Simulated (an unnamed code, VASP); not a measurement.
# HfS2: VASP beside the unnamed code

One calculation is typed for both programs; each brings its own data sets. How far apart do they land? The structure shown is the end of the unnamed-code relaxation below.

Method: plane waves, with VASP 6.6.1 beside it; PBE with D3(BJ), in the unnamed code.

**1. Set-up**

The cell holds 15 atoms: 5 Hf and 10 S. Its edges and angles: a = 3.608 Å, b = 3.608 Å, c = 40.498 Å, α = 90.0°, β = 90.0°, γ = 120.0°. Vacuum lies along c.

**2. The unnamed code: relaxation, PBE with D3(BJ)**

The unnamed code runs on its PAW soft_1 files.

This run makes the geometry at which the two programs are then compared.

input.yaml reads:

```yaml
crystal:
  lattice:
    - [3.6215, 0.0, 0.0]
    - [-1.81075, 3.136311, 0.0]
    - [0.0, 0.0, 40.49845]
  atoms:
    - { symbol: Hf, position: [0.0, 0.0, 0.22097698] }
    - { symbol: Hf, position: [0.0, 0.0, 0.36048849] }
    - { symbol: Hf, position: [0.0, 0.0, 0.5] }
    - { symbol: Hf, position: [0.0, 0.0, 0.63951151] }
    - { symbol: Hf, position: [0.0, 0.0, 0.77902302] }
    - { symbol: S, position: [0.66666667, 0.33333333, 0.18519227] }
    - { symbol: S, position: [0.66666667, 0.33333333, 0.32470378] }
    - { symbol: S, position: [0.33333333, 0.66666667, 0.25676168] }
    - { symbol: S, position: [0.66666667, 0.33333333, 0.4642153] }
    - { symbol: S, position: [0.33333333, 0.66666667, 0.39627319] }
    - { symbol: S, position: [0.66666667, 0.33333333, 0.60372681] }
    - { symbol: S, position: [0.33333333, 0.66666667, 0.5357847] }
    - { symbol: S, position: [0.66666667, 0.33333333, 0.74323832] }
    - { symbol: S, position: [0.33333333, 0.66666667, 0.67529622] }
    - { symbol: S, position: [0.33333333, 0.66666667, 0.81480773] }
kpoints:
  mp_grid: { grid: [11, 11, 1] }
scf:
  occupations: { method: fermi_dirac, width: 0.02 }
hamiltonian:
  xc: pbe
  pseudopotentials: { kind: paw, paw: { folder: soft_1 } }
  dispersion: d3bj
basis:
  ecutwfc: 600
output:
  forces: true
  stress: true
  write_density: true
  write_potential: true
  elf: true
  volumetric_format: npy
relax:
  f_tol: 0.005
  max_steps: 70
  cell: { stress_tol: 0.02, p_target: 0, fix: [c, alpha, beta, gamma] }
```

Launch:

```
dft run input.yaml --threads 8 --pin off --max-ram 18432MiB --backend cpu --events-out ev --progress --plain --runs-dir out
```

Numbers of over 12 decimals in the logs are rounded to 6 here.

Log:

```text
Warning: crystal.symmetry: narrowed to the stabiliser of the fixed cell quantities (relax.cell.fix) — unitary ops 12 → 4. The narrowing is safe, since a smaller group never makes results wrong: the run goes on under it, on as many k-points as the starting group would need, or more. Excluded: 8 operations that would move a fixed cell quantity at a test strain (relax.cell.fix fixes c, alpha, beta, gamma). The cell can leave their symmetry as it relaxes.
Engine: dft, aarch64-unknown-linux-gnu
Pseudopotentials: kind: paw
Pseudopotential: Hf, paw, valence charge 26, recommended cutoff 420 eV (normal), soft_1/Hf.paw
Pseudopotential: S, paw, valence charge 6, recommended cutoff 420 eV (normal), soft_1/S.paw
Functional definition: PBE
  parameter kappa = 0.804
  parameter beta = 0.066725
  exchange = pbe_x(kappa = kappa, mu = beta*pi^2/3)
  correlation = pbe_c(beta = beta)
Crystal: 15 atoms, lattice volume = 459.987 Å³
Basis set: ecut = 600 eV, 15455 PW (Γ), exchange–correlation on 60×60×648 points (8 copies of the dense FFT grid, shifted against one another)
Bands: 114, of which v1, the nominal top of the filled ones, is band 95 counted from 1 (94 counted from 0)
Symmetry: 4 space group operations
k-points: 36 of 121
Non-local potential: Hf, projectors of the file, l = 0: 3, l = 1: 2, l = 2: 2, l = 3: 3
Non-local potential: S, projectors of the file, l = 0: 2, l = 1: 2, l = 2: 1
PAW form: soft (Blöchl's): semilocal exchange-correlation on the pseudo side does not see the compensation charge
PAW one-centre angular grid: Hf, 590 points (default); XC on 64 Gauss nodes
PAW one-centre angular grid: S, 110 points (default); XC on 64 Gauss nodes
Initial density: superposition of atomic densities (neutral atoms: chi_scale 0, normalization atom)
Initial wavefunctions: pseudopotential atomic-orbital guess
Functional: x = pbe(κ = 0.804, μ = 0.219515), c = pbe(β = 0.066725)
SCF iter   1: F=—  HF=-87664.022852 eV  |F-HF|=—  |Δ(HF+E_count)|=         —  Δρ=4.51e-2  dr2=1.49e1  ethr=3.10e-3  ⟨swp⟩=7.9  Hψ=16971  notcnv=0  defer=78
preconditioner: auto → Resta (q_TF=auto, 2.354 Å⁻¹)  ε∞=4.4  [insulator: Δε(μ)=1.911 eV  Ē_g=11.465 eV  σ=0.020 eV  W_gap=1.00  n_scr=120 (ndim 8)  ℏωp=21.2 eV  f_vac=0.302  D(μ)=0.00/eV (n_scr^D=0)  ε∞_Penn≈4.4  vacuum switching on, ρ_ref=9.5e-3 e/Å³]
SCF iter   2: F=—  HF=-87660.091450 eV  |F-HF|=—  |Δ(HF+E_count)|=    3.93e0  Δρ=1.92e-2  dr2=1.84e0  ethr=3.10e-3  ⟨swp⟩=3.5  Hψ=8236  notcnv=0  defer=414
SCF iter   3: F=—  HF=-87659.760893 eV  |F-HF|=—  |Δ(HF+E_count)|=   3.31e-1  Δρ=7.58e-3  dr2=2.16e-1  ethr=9.70e-4  ⟨swp⟩=2.0  Hψ=6641  notcnv=0  defer=414
SCF iter   4: F=—  HF=-87659.721659 eV  |F-HF|=—  |Δ(HF+E_count)|=   3.92e-2  Δρ=4.27e-3  dr2=5.65e-2  ethr=1.14e-4  ⟨swp⟩=3.2  Hψ=7674  notcnv=0  defer=414
SCF iter   5: F=—  HF=-87659.728714 eV  |F-HF|=—  |Δ(HF+E_count)|=   7.06e-3  Δρ=1.08e-3  dr2=4.80e-3  ethr=2.97e-5  ⟨swp⟩=2.0  Hψ=6610  notcnv=0  defer=414
SCF iter   6: F=—  HF=-87659.730541 eV  |F-HF|=—  |Δ(HF+E_count)|=   1.83e-3  Δρ=2.26e-4  dr2=3.93e-4  ethr=2.53e-6  ⟨swp⟩=2.0  Hψ=6390  notcnv=0  defer=414
SCF iter   7: F=—  HF=-87659.730927 eV  |F-HF|=—  |Δ(HF+E_count)|=   3.86e-4  Δρ=1.14e-4  dr2=2.87e-4  ethr=2.07e-7  ⟨swp⟩=2.0  Hψ=7111  notcnv=0  defer=414
SCF iter   8: F=—  HF=-87659.730949 eV  |F-HF|=—  |Δ(HF+E_count)|=   2.18e-5  Δρ=4.66e-5  dr2=4.75e-5  ethr=1.51e-7  ⟨swp⟩=2.0  Hψ=6163  notcnv=0  defer=414
SCF iter   9: F=—  HF=-87659.731458 eV  |F-HF|=—  |Δ(HF+E_count)|=   5.09e-4  Δρ=1.33e-5  dr2=2.16e-6  ethr=2.50e-8  ⟨swp⟩=2.1  Hψ=6466  notcnv=0  defer=414
SCF iter  10: F=—  HF=-87659.731459 eV  |F-HF|=—  |Δ(HF+E_count)|=   1.24e-6  Δρ=8.46e-6  dr2=7.24e-7  ethr=1.14e-9  ⟨swp⟩=2.1  Hψ=7115  notcnv=0  defer=414
SCF iter  11: F=—  HF=-87659.731459 eV  |F-HF|=—  |Δ(HF+E_count)|=   3.56e-8  Δρ=4.61e-6  dr2=2.24e-7  ethr=3.81e-10  ⟨swp⟩=2.1  Hψ=7042  notcnv=0  defer=414
SCF iter  12: F=-87659.731459 eV  HF=-87659.731459 eV  |F-HF|=6.69e-9  |Δ(HF+E_count)|=   2.15e-8  Δρ=9.13e-7  dr2=5.28e-9  ethr=5.26e-11  ⟨swp⟩=10.7  Hψ=36018  notcnv=0
SCF 1 converged in 12 iterations: F = -87659.731459 eV  dr2 = 5.28e-9
  Residual-converged pass: ⟨swp⟩=1.0  Hψ=4249  notcnv=0  max |occ|·‖R‖ = 7.0e-9 eV (tolerance 1.0e-8 eV)  dr2=5.28e-9  dr2_onsite=2.94e-9  max |Δocc| = 3.9e-23
  greatest PAW one-centre occupation: 0.999 electrons in one spin orbital (limit 2), on the Hf atom at site 4 (counted from 0), in its partial waves of l = 0
relax step   1: F+E_penalty+E_count = -87659.73145891 eV  Δ(F+E_penalty+E_count) = +0.000e0 eV  max|allowed force component| = 6.047e-2 eV/Å  Δτ_max = 0.0000 Å  P = -0.138 GPa  Ω = 459.987 Å³  fix = [c, alpha, beta, gamma]  reactions: c +0.413 GPa; alpha -0.000, beta +0.000, gamma +0.000 GPa/rad  (12 SCF iters, dr2 threshold 1.00e-7 eV, accepted)
Crystal: 15 atoms, lattice volume = 454.882 Å³
[...]
basis re-selected at this cell: Δ(F+E_penalty+E_count) = +4.598e-5 eV, ΔP = +0.000 GPa vs the last step (what re-selecting the basis moved, of the pressure what is left beyond the Pulay correction that the steps carried, after the strain that the cell walked since its last selection, with what the two solves' SCF thresholds leave and, on support functions, any second-order correction that the steps lacked; it is no m [...]
SCF converged after 9 iterations
Free energy (F): -87659.753036 eV
Harris-Foulkes:  -87659.753036 eV  (|F-HF|=0.00e0)
Internal energy: -87659.753036 eV  (E = F + TS)
E sigma→0 (E₀):  -87659.753036 eV
Fermi energy:    5.053767 eV
--- Per-component energies (eV) ---
  E_band       = -1900.824538
  E_kinetic    = 3084.075751
  E_local      = -218723.890427  (includes V_loc(G=0)·N_el)
  E_nonlocal   = 651.856893
  E_hartree    = 107792.191023
  E_xc         = -2220.861796
  E_vxc        = -2099.697881  (∫ρ·V_xc dr)
  E_paw        = -44575.627460  (= ΣΔE_a)
  E_vpaw       = -397.551762  (= ΣTr[D̂ρ^β])
  E_aug_tail   = 0.000112  (compensation charges beyond the density's cutoff)
  E_ewald      = 66337.255509
  E_disp       = -4.752639  (pairwise vdW)
  E_smearing   = -0.000000  (= −TS)
  E_closure    = 0.000000  (closes the sum)
  Σ components = -87659.753036   (vs F -87659.753036, Δ=0.00e0)
--- Forces (eV/Å), atoms counted from 1 ---
  atom   1  Hf     0.00000001    -0.00000000     0.00009592
  atom   2  Hf    -0.00000000     0.00000000     0.00049559
  atom   3  Hf     0.00000000    -0.00000000     0.00000000
  atom   4  Hf     0.00000000    -0.00000000    -0.00049559
  atom   5  Hf    -0.00000001     0.00000000    -0.00009592
  atom   6  S      0.00000000    -0.00000000    -0.00015375
  atom   7  S     -0.00000001     0.00000001     0.00189501
  atom   8  S     -0.00000002     0.00000001    -0.00034984
  atom   9  S     -0.00000000     0.00000000     0.00081147
  atom  10  S      0.00000000    -0.00000000    -0.00003671
  atom  11  S     -0.00000000     0.00000000     0.00003671
  atom  12  S      0.00000000    -0.00000000    -0.00081147
  atom  13  S      0.00000002    -0.00000001     0.00034984
  atom  14  S      0.00000001    -0.00000001    -0.00189501
  atom  15  S     -0.00000000     0.00000000     0.00015375
  max |Σ_I F_I| component: 5.42e-20 eV/Å
--- Stress (GPa, compression-positive) ---
        0.000156      -0.000000       0.000000
       -0.000000       0.000156      -0.000000
        0.000000      -0.000000      -0.021779
  P = ⅓ Tr σ = -0.0072 GPa (-0.072 kbar)
--- Band table (eV; the first three rows and the last of 36) ---
  k-point 0: bands = [... 91 lower, 4.4724, 4.4923, 4.4923, 4.5175, 6.4752, 6.4752, 6.4900, 6.4900, ... 15 higher]
  k-point 1: bands = [... 91 lower, 4.2441, 4.2562, 4.2707, 4.5403, 6.4850, 6.5037, 6.5252, 6.5410, ... 15 higher]
  k-point 2: bands = [... 91 lower, 3.8650, 4.0005, 4.2311, 4.4029, 6.2838, 6.2993, 6.3098, 6.3196, ... 15 higher]
  k-point 35: bands = [... 91 lower, 3.4312, 3.4554, 3.5007, 3.6391, 5.5673, 5.6127, 5.6580, 5.6869, ... 15 higher]
--- Relaxed structure (5 steps of the walk, 5 accepted, 1 SCFs on fresh bases) ---
  F+E_penalty+E_count = -87659.75303552 eV   max|allowed force component| = 1.895e-3 eV/Å   (the final SCF, on the basis selected at the relaxed cell)
  cell:  # Å, volume = 456.5606 Å³
    - [3.607985, 5.388760115302729e-19, 0]
    - [-1.803992, 3.124606, 0]
    - [0, 0, 40.49845]
  atoms:
    - { symbol: Hf, position: [1.9447387112961564e-8, -1.9447387099504788e-8, 0.214719] }
    - { symbol: Hf, position: [1.9146122263952153e-8, -1.914612225737535e-8, 0.357430] }
    - { symbol: Hf, position: [0, 0, 0.5] }
    - { symbol: Hf, position: [-1.9146122263952156e-8, 1.9146122257375346e-8, 0.642570] }
    - { symbol: Hf, position: [-1.9447387112961564e-8, 1.9447387099504788e-8, 0.785281] }
    - { symbol: S, position: [0.666667, 0.333333, 0.178678] }
    - { symbol: S, position: [0.666667, 0.333333, 0.321483] }
    - { symbol: S, position: [0.333333, 0.666667, 0.250679] }
    - { symbol: S, position: [0.666667, 0.333333, 0.464055] }
    - { symbol: S, position: [0.333333, 0.666667, 0.393374] }
    - { symbol: S, position: [0.666667, 0.333333, 0.606626] }
    - { symbol: S, position: [0.333333, 0.666667, 0.535945] }
    - { symbol: S, position: [0.666667, 0.333333, 0.749321] }
    - { symbol: S, position: [0.333333, 0.666667, 0.678517] }
    - { symbol: S, position: [0.333333, 0.666667, 0.821322] }
```

Together with a second run for the bands and any earlier pass of the relaxation (not shown), it took 8.7 min on 8 threads of Arm Neoverse N1, shared host.

In the SCF lines HF is the Harris–Foulkes energy and dr2 the Hartree energy of the density residual, in eV; the loop may stop once dr2 is under the threshold and the program's other checks hold. Hψ counts applications of the Hamiltonian.

(Continued in part 2 of 2.)

[Lines on the potential files, build, host, timing and source positions are cut from VASP's logs without a mark.]

[Logs are printed without paths, hosts, clocks, repeated set-up lines and the standing remarks that a program may print on its own settings, such as how far it seeks lower states.]

[Hosts, paths, dates, database ids (printed as entryN), source tags and the programs' standing remarks are cut or masked in the printed files.]

[VASP runs that did not converge can be left out without a line of their own.]
